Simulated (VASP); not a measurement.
A VASP calculation is set up with these files.

File KPOINTS:
```
Automatic mesh
0
Gamma
5 5 5
0 0 0
```

**INCAR**
```
SYSTEM = Sn
PREC = Accurate
ENCUT = 400
EDIFF = 1E-6
NELM = 100
ALGO = Normal
LREAL = .FALSE.
LASPH = .TRUE.
ISMEAR = 0
SIGMA = 0.05
GGA = PE
LMAXMIX = 4
LWAVE = .FALSE.
LCHARG = .FALSE.
ISIF = 2
IBRION = 2
NSW = 0
EDIFFG = -0.01
```

**POSCAR**
```
Sn
1
    0.0000000000     3.3093900000     3.3093900000
    3.3093900000     0.0000000000     3.3093900000
    3.3093900000     3.3093900000     0.0000000000
Sn
2
Direct
 -0.0105759672   0.0105759672   0.0256844917
  0.2500000000   0.2500000000   0.2500000000
```

POTCAR, in this order: Sn_d (PBE.64 set). Program: vasp_std.

Output of the run:

File standard output:
```
 POSCAR found type information on POSCAR Sn
 POSCAR found :  1 types and       2 ions
 Reading from existing POTCAR
 Reading from existing POTCAR
 LDA part: xc-table for (Slater+PW92), standard interpolation
 POSCAR, INCAR and KPOINTS ok, starting setup
 WAVECAR not read
 entering main loop
       N       E                     dE             d eps       ncg     rms          rms(c)
DAV:   1     0.190334408773E+03    0.19033E+03   -0.13132E+04  2272   0.189E+03
DAV:   2     0.103151179897E+02   -0.18002E+03   -0.17787E+03  2274   0.397E+02
DAV:   3    -0.704341703040E+01   -0.17359E+02   -0.17233E+02  2508   0.137E+02
DAV:   4    -0.759211087930E+01   -0.54869E+00   -0.54790E+00  2582   0.267E+01
DAV:   5    -0.761241312801E+01   -0.20302E-01   -0.20302E-01  3118   0.471E+00    0.300E+00
DAV:   6    -0.757631222953E+01    0.36101E-01   -0.27238E-02  2746   0.234E+00    0.177E+00
DAV:   7    -0.755917138065E+01    0.17141E-01   -0.49363E-02  2354   0.255E+00    0.169E-01
DAV:   8    -0.756109505314E+01   -0.19237E-02   -0.58137E-03  2436   0.101E+00    0.596E-02
DAV:   9    -0.756157008386E+01   -0.47503E-03   -0.69836E-04  2818   0.177E-01    0.189E-02
DAV:  10    -0.756158405435E+01   -0.13970E-04   -0.44946E-05  2720   0.664E-02    0.589E-03
DAV:  11    -0.756158914048E+01   -0.50861E-05   -0.90242E-06  1834   0.244E-02    0.190E-03
DAV:  12    -0.756158923455E+01   -0.94068E-07   -0.36940E-07  1516   0.928E-03
   1 F= -.75615892E+01 E0= -.75609019E+01  d E =-.137469E-02
```

OUTCAR:
```
------------------------ aborting loop because EDIFF is reached ----------------------------------------
  FORCE on cell =-STRESS in cart. coord.  units (eV):
  Direction    XX          YY          ZZ          XY          YZ          ZX
  --------------------------------------------------------------------------------------
  Total        0.4133139      0.4774104      0.5158472      0.0270576      1.0314736      0.4237504
  in kB        9.1351718     10.5518507     11.4013900      0.5980346     22.7979011      9.3658425
  external PRESSURE =      10.3628042 kB  Pullay stress =       0.0000000 kB
  volume of cell :       72.49
      direct lattice vectors                 reciprocal lattice vectors
     0.000000000  3.309390000  3.309390000    -0.151085245  0.151085245  0.151085245
     3.309390000  0.000000000  3.309390000     0.151085245 -0.151085245  0.151085245
     3.309390000  3.309390000  0.000000000     0.151085245  0.151085245 -0.151085245
 POSITION                                       TOTAL-FORCE (eV/Angst)
 -----------------------------------------------------------------------------------
      0.12000      3.35939      3.30939        -0.758614     -0.319017     -0.118015
      1.65470      1.65470      1.65470         0.758614      0.319017      0.118015
 -----------------------------------------------------------------------------------
    total drift:                               -0.000015     -0.000002      0.000003
  FREE ENERGIE OF THE ION-ELECTRON SYSTEM (eV)
  ---------------------------------------------------
  free  energy   TOTEN  =        -7.5615892345 eV

  energy  without entropy=       -7.5602145477  energy(sigma->0) =       -7.56090189
```
(Selected blocks of OUTCAR.)

**Question.** The run ends quietly. Is anything wrong with it?

**Answer.** The cause: NSW = 0, so the ions never move. The run ends without an error. Against the sound run, the energy per atom (σ→0) increases by 0.028 eV/atom; the pressure rises by 0.31 GPa; the largest force goes up by 0.826 eV/Å. To mend it, set NSW = 40.

The mended run (PBE GGA, plane waves, VASP's PBE PAW potentials (set 64)) converges, and its OSZICAR ends with
```
   8 F= -.76171972E+01 E0= -.76164786E+01  d E =-.314665E-04
```

The compound is Sn in the diamond structure, grey tin, stable below 13 °C. The cell was not relaxed at this level, atoms are displaced from their ideal sites.
